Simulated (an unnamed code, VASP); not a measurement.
**Two plane-wave programs on Al3B2P**

```
CELL_PARAMETERS angstrom
3.16394 -3.58300 0.00000
3.16394 3.58300 0.00000
0.00000 0.00000 4.16709
ATOMIC_POSITIONS crystal
Al 0.84622 0.15378 0.50000
Al 0.15378 0.84622 0.50000
Al 0.50000 0.50000 0.50000
B 0.00000 0.50000 0.50000
B 0.50000 0.00000 0.50000
P 0.00000 0.00000 0.00000
```

Alike in both runs: task relaxation of cell and atoms; functional PBE; k mesh 4 × 4 × 4; occupations gaussian, width 0.1 eV; no spin polarisation.

|  | VASP | unnamed code |
| --- | --- | --- |
| version | VASP 6.6.1 | unnamed code |
| potentials or method | VASP PAW PBE potentials, release 64 (Al, B, P) | scalar-relativistic, plane waves, PAW |
| plane-wave cutoff (eV) | 600 | 420 |
| valence electrons in the cell | 20 | 20 |

The unnamed code gave:

| Item | Value |
| --- | --- |
| gap on the k mesh at the Fermi level, each at its own relaxed structure (eV) | none |
| relaxed volume (Å³/atom) | 20.45 |
| relaxed cell length with the largest relative difference (Å) | 5.749 |
| energy change over the relaxation (meV/atom) | -774 |

Problem. Estimate VASP's values.

Solution. gap on the k mesh at the Fermi level, each at its own relaxed structure (eV): none; relaxed volume (Å³/atom): 20.47; relaxed cell length with the largest relative difference (Å): 5.752; energy change over the relaxation (meV/atom): -775.

A gap of «none» marks a metal or a gap that the smearing closes.

Caveats: the k mesh is coarse (spacing up to 0.38 Å⁻¹), so the values aren't converged; the volume moved by over 15 % (VASP).

Time and hardware:

- unnamed code: 34 s of wall time on 1 thread of an Arm Neoverse V1, started by `dft run input.yaml --threads 1 --pin off --max-ram 2560MiB --backend cpu --events-out ev --progress --plain --runs-dir out`.

Each time is that of a single run on a host shared with other jobs, which can slow it. The unnamed code's time covers its whole relaxation, of 12 steps. The unnamed code was a development build.
